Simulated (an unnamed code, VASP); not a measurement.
**SnSe2 in two plane-wave programs**

Wanted: the spread between two codes on one cell, functional and k mesh. The cell is generated by rule, not measured, and may not be a known phase. The cell is taken from a series of runs on this material, whose earlier steps may have relaxed, scaled, displaced or heated it; both programs get it as it stands.

Calculated with the unnamed code; plane waves, with VASP 6.6.1 beside it; PBEsol.

The structure was built from a prototype and need not be the compound's stable phase.

## Step 1: Set-up

Symmetry: P4_2/nmc, No. 137, tetragonal system. The conventional cell has a = 3.938 Å, b = 3.938 Å, c = 10.989 Å, α = 90.00°, β = 90.00°, γ = 90.00°. Sn has 4 Se at 2.57 Å nearest. Nearest to Se lie 2 Sn at 2.57 Å. Farther neighbours and most contacts between anions are not listed.

## Step 2: VASP: zone-centre phonons, PBEsol

Second derivatives magnify differences that forces hide, and they need a tight electronic threshold.

Lines of VASP's logs that name or quote its potential files are left out.

Contents of INCAR:

```
SYSTEM = SnSe2
PREC = Accurate
ENCUT = 500
EDIFF = 1E-08
NELM = 120
ISMEAR = 1
SIGMA = 0.2
LREAL = .FALSE.
ALGO = Normal
GGA = PS
NBANDS = 32
LORBIT = 11
LWAVE = .FALSE.
LCHARG = .FALSE.
ISIF = 2
IBRION = 8
LASPH = .TRUE.
GGA_COMPAT = .FALSE.
```

Contents of POSCAR:

```
SnSe2
1.0
    3.9384490835      0.0000000000      0.0000000000
    0.0000000000      3.9384490835      0.0000000000
    0.0000000000      0.0000000000     10.9888903365
Sn Se
2 4
Direct
    0.0000000000      0.0000000000      0.0000000000
    0.5000000000      0.5000000000      0.5000000000
    0.0000000000      0.5000000000      0.8503719095
    0.5000000000      0.0000000000      0.1496280905
    0.0000000000      0.5000000000      0.3503719095
    0.5000000000      0.0000000000      0.6496280905
```

Contents of KPOINTS:

```
Automatic mesh
0
Gamma
10 10 4
0 0 0
```

The projector-augmented-wave data sets are Sn_d and Se (PBE family, release 64).

Run with:

```sh
$ export OMP_NUM_THREADS=3
$ mpirun -np 1 vasp_std
```

Numbers of over 12 decimals in the logs are rounded to 6 here.

Log:

```text
[banner, memory and clock lines left out]
running    1 mpi-ranks, on    1 nodes
 distrk:  each k-point on    1 cores,    1 groups
 distr:  one band on    1 cores,    1 groups
 Offloading initialized ...    1 GPUs detected
 POSCAR found type information on POSCAR SnSe
 POSCAR found :  2 types and       6 ions
|                                                                             |
|               ----> ADVICE to this user running VASP <----                  |
|                                                                             |
|     You enforced a specific xc type in the INCAR file but a different       |
|     [... a line on the potential file left out ...]
|     I HOPE YOU KNOW WHAT YOU ARE DOING!                                     |
|                                                                             |

 LDA part: xc-table for (Slater+PW92), standard interpolation
 POSCAR, INCAR and KPOINTS ok, starting setup
 FFT: planning ... GRIDC
 FFT: planning ... GRID_SOFT
 FFT: planning ... GRID
 WAVECAR not read
 entering main loop
       N       E                     dE             d eps       ncg     rms          rms(c)
DAV:   1     0.483959721068E+03    0.48396E+03   -0.23033E+04  4112   0.177E+03
DAV:   2     0.448467185471E+02   -0.43911E+03   -0.42731E+03  4216   0.468E+02
DAV:   3    -0.228921506977E+02   -0.67739E+02   -0.66318E+02  5008   0.165E+02
DAV:   4    -0.261148266852E+02   -0.32227E+01   -0.32083E+01  4552   0.403E+01
DAV:   5    -0.262156824663E+02   -0.10086E+00   -0.10081E+00  6072   0.714E+00    0.748E+00
DAV:   6    -0.255391202718E+02    0.67656E+00   -0.11609E+00  5672   0.993E+00    0.490E+00
DAV:   7    -0.254621375093E+02    0.76983E-01   -0.51205E-01  5208   0.364E+00    0.979E-01
DAV:   8    -0.254543681767E+02    0.77693E-02   -0.45970E-02  5488   0.192E+00    0.410E-01
DAV:   9    -0.254545601939E+02   -0.19202E-03   -0.55172E-03  4920   0.405E-01    0.930E-02
DAV:  10    -0.254546029035E+02   -0.42710E-04   -0.28667E-04  5936   0.125E-01    0.435E-02
DAV:  11    -0.254546670486E+02   -0.64145E-04   -0.85016E-05  4656   0.551E-02    0.818E-03
DAV:  12    -0.254546686104E+02   -0.15619E-05   -0.51180E-06  5008   0.127E-02    0.883E-03
DAV:  13    -0.254546691410E+02   -0.53060E-06   -0.24119E-06  4456   0.852E-03    0.183E-03
DAV:  14    -0.254546691200E+02    0.21057E-07   -0.23292E-07  4408   0.250E-03    0.964E-04
DAV:  15    -0.254546690948E+02    0.25174E-07   -0.31272E-08  4024   0.128E-03    0.305E-04
DAV:  16    -0.254546691009E+02   -0.60841E-08   -0.57969E-09  2960   0.498E-04
   1 F= -.25454669E+02 E0= -.25456733E+02  d E =0.619146E-02
 Linear response reoptimize wavefunctions to high precision
DAV:   1    -0.254546690999E+02    0.98203E-09   -0.14807E-09  2744   0.356E-04
DAV:   2    -0.254546691000E+02   -0.44793E-10   -0.43892E-10  2664   0.178E-04
 Linear response DOF=            5
 Linear response progress:
  Degree of freedom:   1/  5
       N       E                     dE             d eps       ncg     rms          rms(c)
RMM:   1    -0.211648915313E+00   -0.21165E+00    0.87776E-01 10353   0.119E+01
RMM:   2    -0.217453937766E+00   -0.58050E-02   -0.17953E-02 15098   0.798E-01    0.809E-02
RMM:   3    -0.217443529207E+00    0.10409E-04   -0.13767E-03 16854   0.209E-01    0.438E-02
RMM:   4    -0.217229970989E+00    0.21356E-03   -0.71470E-05 16760   0.634E-02    0.175E-02
RMM:   5    -0.217154900263E+00    0.75071E-04    0.63091E-07 16475   0.216E-02    0.401E-03
RMM:   6    -0.217156583042E+00   -0.16828E-05    0.64133E-06 17567   0.751E-03    0.181E-03
RMM:   7    -0.217161537703E+00   -0.49547E-05    0.27338E-06 16922   0.260E-03    0.575E-04
RMM:   8    -0.217163546761E+00   -0.20091E-05    0.14596E-06 17110   0.106E-03    0.665E-05
RMM:   9    -0.217163043925E+00    0.50284E-06    0.86855E-07 17338   0.459E-04    0.254E-05
RMM:  10    -0.217162956727E+00    0.87198E-07    0.48246E-07 17942   0.232E-04    0.858E-06
RMM:  11    -0.217162923554E+00    0.33173E-07    0.32040E-07 17991   0.132E-04    0.455E-06
RMM:  12    -0.217162946517E+00   -0.22963E-07    0.16459E-07 18037   0.871E-05    0.173E-06
RMM:  13    -0.217162941030E+00    0.54875E-08    0.85138E-08 18114   0.655E-05    0.178E-06
 first order change of Fermi-energy   0.20928E-04
 force on displaced ion       1 direction 1 :  -6.905   0.000  -0.000
 Linear response progress:
  Degree of freedom:   2/  5
       N       E                     dE             d eps       ncg     rms          rms(c)
RMM:   1    -0.228742488430E+00   -0.22874E+00    0.69463E-01  8508   0.107E+01
RMM:   2    -0.233998007424E+00   -0.52555E-02   -0.17930E-02 12240   0.799E-01    0.110E-01
RMM:   3    -0.233570388301E+00    0.42762E-03   -0.14551E-03 12970   0.207E-01    0.681E-02
RMM:   4    -0.233064006427E+00    0.50638E-03   -0.25916E-04 13292   0.842E-02    0.252E-02
RMM:   5    -0.232925761433E+00    0.13824E-03   -0.76084E-05 13600   0.333E-02    0.698E-03
RMM:   6    -0.232961894921E+00   -0.36133E-04   -0.39696E-05 13846   0.107E-02    0.217E-03
RMM:   7    -0.232982278795E+00   -0.20384E-04   -0.10137E-05 13925   0.412E-03    0.103E-03
RMM:   8    -0.232983322200E+00   -0.10434E-05   -0.11444E-05 13795   0.171E-03    0.278E-04
RMM:   9    -0.232986592469E+00   -0.32703E-05   -0.49609E-06 14116   0.714E-04    0.628E-05
RMM:  10    -0.232986480483E+00    0.11199E-06   -0.11207E-06 14088   0.308E-04    0.370E-05
RMM:  11    -0.232986667361E+00   -0.18688E-06   -0.11148E-06 14828   0.149E-04    0.686E-06
RMM:  12    -0.232986638351E+00    0.29010E-07   -0.64989E-07 14941   0.853E-05    0.466E-06
RMM:  13    -0.232986635235E+00    0.31163E-08   -0.23400E-07 14763   0.606E-05    0.186E-06
RMM:  14    -0.232986636956E+00   -0.17217E-08   -0.22569E-07 14639   0.500E-05    0.748E-07
RMM:  15    -0.232986614129E+00    0.22827E-07    0.29758E-08 14057   0.451E-05    0.439E-07
RMM:  16    -0.232986606267E+00    0.78620E-08    0.10341E-07 11859   0.430E-05    0.461E-07
RMM:  17    -0.232986603693E+00    0.25744E-08    0.13071E-07 11023   0.420E-05    0.554E-07
RMM:  18    -0.232986601901E+00    0.17917E-08    0.13984E-07 10565   0.416E-05    0.389E-07
RMM:  19    -0.232986606270E+00   -0.43687E-08    0.15111E-07 11406   0.414E-05    0.210E-07
RMM:  20    -0.232986609038E+00   -0.27681E-08    0.11957E-07  9943   0.413E-05    0.167E-07
RMM:  21    -0.232986607997E+00    0.10416E-08    0.14886E-07  9907   0.412E-05    0.151E-07
RMM:  22    -0.232986612957E+00   -0.49601E-08    0.91923E-08  9712   0.412E-05    0.130E-07
 first order change of Fermi-energy   0.97861E-05
 force on displaced ion       1 direction 3 :   0.000   0.000 -16.560
 Linear response progress:
  Degree of freedom:   3/  5
       N       E                     dE             d eps       ncg     rms          rms(c)
RMM:   1    -0.843104420569E-01   -0.84310E-01    0.53163E-02 17012   0.990E-01
RMM:   2    -0.833333346420E-01    0.97711E-03   -0.32682E-03 14041   0.204E-01    0.601E-02
RMM:   3    -0.833199597594E-01    0.13375E-04   -0.28301E-04 16191   0.706E-02    0.347E-02
RMM:   4    -0.833761394221E-01   -0.56180E-04   -0.40339E-05 15758   0.272E-02    0.848E-03
RMM:   5    -0.834267412897E-01   -0.50602E-04   -0.35099E-06 16565   0.838E-03    0.265E-03
RMM:   6    -0.834433275936E-01   -0.16586E-04   -0.51270E-07 15788   0.270E-03    0.504E-04
RMM:   7    -0.834418387761E-01    0.14888E-05    0.83619E-09 16882   0.745E-04    0.248E-04
RMM:   8    -0.834412344504E-01    0.60433E-06    0.79539E-08 16417   0.258E-04    0.336E-05
RMM:   9    -0.834412108970E-01    0.23553E-07    0.22373E-08 17931   0.873E-05    0.163E-05
RMM:  10    -0.834413462592E-01   -0.13536E-06    0.11264E-07 16896   0.549E-05    0.666E-06
RMM:  11    -0.834413314170E-01    0.14842E-07    0.17691E-07 17470   0.356E-05    0.250E-06
RMM:  12    -0.834413325342E-01   -0.11171E-08    0.28659E-08 14228   0.311E-05    0.591E-07
 first order change of Fermi-energy  -0.31949E-04
 force on displaced ion       3 direction 1 :  -0.674   0.000  -0.000
 Linear response progress:
  Degree of freedom:   4/  5
       N       E                     dE             d eps       ncg     rms          rms(c)
RMM:   1    -0.848899806270E-01   -0.84890E-01    0.62394E-02 17544   0.129E+00
RMM:   2    -0.818406572973E-01    0.30493E-02   -0.37557E-03 14122   0.313E-01    0.101E-01
RMM:   3    -0.820792019304E-01   -0.23854E-03   -0.43463E-04 15698   0.101E-01    0.515E-02
RMM:   4    -0.823568556438E-01   -0.27765E-03   -0.12300E-04 16041   0.515E-02    0.883E-03
RMM:   5    -0.823368603684E-01    0.19995E-04   -0.55741E-06 16554   0.123E-02    0.362E-03
RMM:   6    -0.823202778048E-01    0.16583E-04   -0.50756E-07 16547   0.372E-03    0.161E-03
RMM:   7    -0.823229795823E-01   -0.27018E-05   -0.53103E-08 16630   0.115E-03    0.390E-04
RMM:   8    -0.823229009198E-01    0.78663E-07   -0.27325E-09 16998   0.336E-04    0.481E-05
RMM:   9    -0.823228756411E-01    0.25279E-07    0.13503E-07 17065   0.115E-04    0.243E-05
RMM:  10    -0.823228594003E-01    0.16241E-07   -0.67896E-08 17933   0.493E-05    0.552E-06
RMM:  11    -0.823228784455E-01   -0.19045E-07   -0.41954E-08 17221   0.321E-05    0.159E-06
RMM:  12    -0.823228733642E-01    0.50813E-08   -0.23069E-08 16758   0.269E-05    0.618E-07
 first order change of Fermi-energy   0.95224E-04
 force on displaced ion       3 direction 2 :   0.000  -7.736  -0.002
 Linear response progress:
  Degree of freedom:   5/  5
       N       E                     dE             d eps       ncg     rms          rms(c)
RMM:   1    -0.104181071116E+00   -0.10418E+00    0.69211E-02 14703   0.131E+00
RMM:   2    -0.101080517345E+00    0.31006E-02   -0.37212E-03 11425   0.338E-01    0.958E-02
RMM:   3    -0.101091265591E+00   -0.10748E-04   -0.41145E-04 12159   0.128E-01    0.509E-02
RMM:   4    -0.101159014791E+00   -0.67749E-04   -0.17303E-04 13086   0.647E-02    0.131E-02
RMM:   5    -0.101156423429E+00    0.25914E-05   -0.24373E-05 13111   0.169E-02    0.553E-03
RMM:   6    -0.101142672994E+00    0.13750E-04   -0.31238E-06 13454   0.562E-03    0.152E-03
RMM:   7    -0.101141427513E+00    0.12455E-05   -0.18698E-06 13556   0.165E-03    0.477E-04
RMM:   8    -0.101142928958E+00   -0.15014E-05   -0.96047E-07 13176   0.583E-04    0.184E-04
RMM:   9    -0.101143541647E+00   -0.61269E-06   -0.45671E-07 12992   0.287E-04    0.640E-05
RMM:  10    -0.101143521762E+00    0.19885E-07   -0.58092E-08 14181   0.129E-04    0.196E-05
RMM:  11    -0.101143476861E+00    0.44901E-07   -0.16962E-07 13796   0.695E-05    0.638E-06
RMM:  12    -0.101143497297E+00   -0.20436E-07   -0.20158E-07 14828   0.442E-05    0.214E-06
RMM:  13    -0.101143508048E+00   -0.10751E-07   -0.56595E-08 14273   0.353E-05    0.741E-07
RMM:  14    -0.101143506365E+00    0.16831E-08   -0.70458E-08 12643   0.323E-05    0.267E-07
 first order change of Fermi-energy  -0.41292E+00
 force on displaced ion       3 direction 3 :   0.000   0.000  -8.798
 Linear response finished
```

Hardware: 1 × NVIDIA H100 80GB HBM3 (shared with other runs) with 1 MPI rank × 3 threads of AMD EPYC 7R13 (Zen 3), shared host.

(Continued in part 2 of 2.)

[Lines on the potential files, build, host, timing and source positions are cut from VASP's logs without a mark.]

[Logs are printed without paths, hosts, clocks, repeated set-up lines and the standing remarks that a program may print on its own settings, such as how far it seeks lower states.]

[Hosts, paths, dates, database ids (printed as entryN), source tags and the programs' standing remarks are cut or masked in the printed files.]

[VASP runs that did not converge can be left out without a line of their own.]
